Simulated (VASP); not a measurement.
Level of theory: PBE GGA, VASP's PBE PAW potentials (set 64) (plane waves; VASP).

VASP ran on this input.

### INCAR
```
SYSTEM  =  YN
PREC  =  Accurate; ENCUT  =  600; LREAL  =  .FALSE.
LASPH  =  .TRUE.
EDIFF  =  1E-7; NELM  =  100; ALGO  =  Normal
LMAXMIX  =  4
ISMEAR  =  0; SIGMA  =  0.05
GGA  =  PE
IBRION  =  2; NSW  =  30; ISIF  =  2
EDIFFG  =  -0.01
LWAVE  =  .FALSE.; LCHARG  =  .FALSE.
```

File POSCAR:
```
YN
1.0
 -0.0490488538   2.4524426897   2.4524426897
  2.4033938359   0.0000000000   2.4033938359
  2.4524426897   2.4524426897  -0.0490488538
Y N
1 1
Cartesian
  0.0000000000   0.0000000000   0.0000000000
  2.4033938359   2.4524426897   2.4033938359
```

### KPOINTS
```
Automatic
0
gamma
  8 8 8
0 0 0
```

POTCAR, in this order: Y_sv N (PBE.64 set). Program: vasp_std.

Output

### OUTCAR
```
 ion  position               nearest neighbor table
   1  0.000  0.000  0.000-   2 2.45   2 2.45   2 2.45   2 2.45   2 2.45   2 2.45
   2  0.500  0.500  0.500-   1 2.45   1 2.45   1 2.45   1 2.45   1 2.45   1 2.45
  LATTYP: Found a body centered orthorhombic cell.
 ALAT       =     3.3989121585
 B/A-ratio  =     1.0408163265
 C/A-ratio  =     1.4430750636
 Subroutine PRICEL returns:
 Original cell was already a primitive cell.
 Subroutine GETGRP returns: Found  8 space group operations
The static configuration has the point symmetry D_2h.
The dynamic configuration has the point symmetry D_2h.
 Subroutine INISYM returns: Found  8 space group operations
 Subroutine IBZKPT returns following result:
 Found     95 irreducible k-points:

 Following reciprocal coordinates:
            Coordinates               Weight
  0.000000  0.000000  0.000000      1.000000
  0.125000  0.000000  0.000000      4.000000
  0.250000  0.000000  0.000000      4.000000
  0.375000  0.000000  0.000000      4.000000
  0.500000  0.000000  0.000000      2.000000
 -0.000000  0.125000 -0.000000      4.000000
  0.125000  0.125000  0.000000      4.000000
  0.250000  0.125000  0.000000      8.000000
  0.375000  0.125000  0.000000      8.000000
  0.500000  0.125000  0.000000      8.000000
 -0.375000  0.125000 -0.000000      8.000000
 -0.250000  0.125000 -0.000000      8.000000
 -0.125000  0.125000 -0.000000      8.000000
 -0.000000  0.250000 -0.000000      4.000000
  0.125000  0.250000  0.000000      8.000000
  0.250000  0.250000  0.000000      4.000000
  0.375000  0.250000  0.000000      8.000000
  0.500000  0.250000  0.000000      8.000000
 -0.375000  0.250000  0.000000      8.000000
 -0.250000  0.250000 -0.000000      8.000000
 -0.125000  0.250000 -0.000000      8.000000
  0.000000  0.375000 -0.000000      4.000000
  0.125000  0.375000  0.000000      8.000000
  0.250000  0.375000  0.000000      8.000000
  0.375000  0.375000  0.000000      4.000000
  0.500000  0.375000  0.000000      8.000000
 -0.375000  0.375000  0.000000      8.000000
 -0.250000  0.375000 -0.000000      8.000000
 -0.125000  0.375000 -0.000000      8.000000
 -0.000000  0.500000 -0.000000      2.000000
  0.125000  0.500000 -0.000000      8.000000
  0.250000  0.500000  0.000000      8.000000
  0.375000  0.500000  0.000000      8.000000
  0.500000  0.500000  0.000000      2.000000
  0.125000  0.000000  0.125000      2.000000
  0.250000  0.000000  0.125000      4.000000
  0.375000  0.000000  0.125000      4.000000
  0.500000  0.000000  0.125000      4.000000
 -0.375000  0.000000  0.125000      4.000000
 -0.250000  0.000000  0.125000      4.000000
   k-points           NKPTS =     95   k-points in BZ     NKDIM =     95   number of bands    NBANDS=     12
   number of dos      NEDOS =    301   number of ions     NIONS =      2
   total plane-waves  NPLWV =  21952
   dimension x,y,z NGX =    28 NGY =   28 NGZ =   28
   dimension x,y,z NGXF=    56 NGYF=   56 NGZF=   56
   ions per type =               1   1
   PREC   = accura    normal or accurate (medium, high low for compatibility)
   ISTART =      0    job   : 0-new  1-cont  2-samecut
   ICHARG =      2    charge: 1-file 2-atom 10-const
   ISPIN  =      1    spin polarized calculation?
   LNONCOLLINEAR =      F non collinear calculations
   LSORBIT =      F    spin-orbit coupling
   INIWAV =      1    electr: 0-lowe 1-rand  2-diag
   ENCUT  =  600.0 eV  44.10 Ry    6.64 a.u.   6.93  6.79  6.93*2*pi/ulx,y,z
   NELM   =    100;   NELMIN=  2; NELMDL= -5     # of ELM steps
   EDIFF  = 0.1E-06   stopping-criterion for ELM
   LREAL  =      F    real-space projection
...
```

File OSZICAR:
```
       N       E                     dE             d eps       ncg     rms          rms(c)
DAV:   1     0.625072937427E+02    0.62507E+02   -0.95256E+03  2280   0.150E+03
DAV:   2    -0.180645000384E+02   -0.80572E+02   -0.73739E+02  3064   0.276E+02
DAV:   3    -0.217928169477E+02   -0.37283E+01   -0.36965E+01  3008   0.532E+01
DAV:   4    -0.219145206361E+02   -0.12170E+00   -0.12163E+00  3056   0.859E+00
DAV:   5    -0.219171594922E+02   -0.26389E-02   -0.26388E-02  2972   0.103E+00    0.307E+01
DAV:   6    -0.183885688166E+02    0.35286E+01   -0.18126E+01  2788   0.317E+01    0.315E+01
DAV:   7    -0.182321176982E+02    0.15645E+00   -0.14385E+00  2940   0.911E+00    0.239E+01
DAV:   8    -0.182243430814E+02    0.77746E-02   -0.29920E-01  2788   0.533E+00    0.928E+00
DAV:   9    -0.182101522624E+02    0.14191E-01   -0.52233E-02  2872   0.200E+00    0.666E-01
DAV:  10    -0.182102961807E+02   -0.14392E-03   -0.80103E-04  2840   0.287E-01    0.618E-01
DAV:  11    -0.182105362971E+02   -0.24012E-03   -0.10662E-03  2684   0.358E-01    0.116E-01
DAV:  12    -0.182105179914E+02    0.18306E-04   -0.91161E-05  2768   0.935E-02    0.144E-01
DAV:  13    -0.182105163759E+02    0.16155E-05   -0.74763E-06  3068   0.238E-02    0.528E-02
DAV:  14    -0.182105158542E+02    0.52168E-06   -0.58461E-07  2776   0.744E-03    0.196E-02
DAV:  15    -0.182105154362E+02    0.41805E-06   -0.60691E-07  2864   0.698E-03    0.216E-03
DAV:  16    -0.182105154424E+02   -0.61671E-08   -0.14716E-08  1336   0.130E-03
   1 F= -.18210515E+02 E0= -.18210483E+02  d E =-.182105E+02
```

### OUTCAR
```
------------------------ aborting loop because EDIFF is reached ----------------------------------------
  FORCE on cell =-STRESS in cart. coord.  units (eV):
  Direction    XX          YY          ZZ          XY          YZ          ZX
  --------------------------------------------------------------------------------------
  Total       -0.0019558     -0.0469030     -0.0019558      0.0000000      0.0000000      0.9160313
  in kB       -0.1062615     -2.5483466     -0.1062615      0.0000000      0.0000000     49.7700483
  external PRESSURE =      -0.9202898 kB  Pullay stress =       0.0000000 kB
  volume of cell :       29.49
      direct lattice vectors                 reciprocal lattice vectors
    -0.049048854  2.452442690  2.452442690    -0.199880748  0.203878363  0.199880748
     2.403393836  0.000000000  2.403393836     0.208039146 -0.203878363  0.208039146
     2.452442690  2.452442690 -0.049048854     0.199880748  0.203878363 -0.199880748
 POSITION                                       TOTAL-FORCE (eV/Angst)
 -----------------------------------------------------------------------------------
      0.00000      0.00000      0.00000         0.000000      0.000000     -0.000000
      2.40339      2.45244      2.40339        -0.000000      0.000000      0.000000
 -----------------------------------------------------------------------------------
    total drift:                                0.000000      0.000000      0.000000
  FREE ENERGIE OF THE ION-ELECTRON SYSTEM (eV)
  ---------------------------------------------------
  free  energy   TOTEN  =       -18.2105154424 eV

  energy  without entropy=      -18.2104511478  energy(sigma->0) =      -18.21048330

 reached required accuracy - stopping structural energy minimisation
```
(Selected blocks of OUTCAR.)

The compound is YN in the rock salt structure. This cell was strained or had an atom moved on purpose.
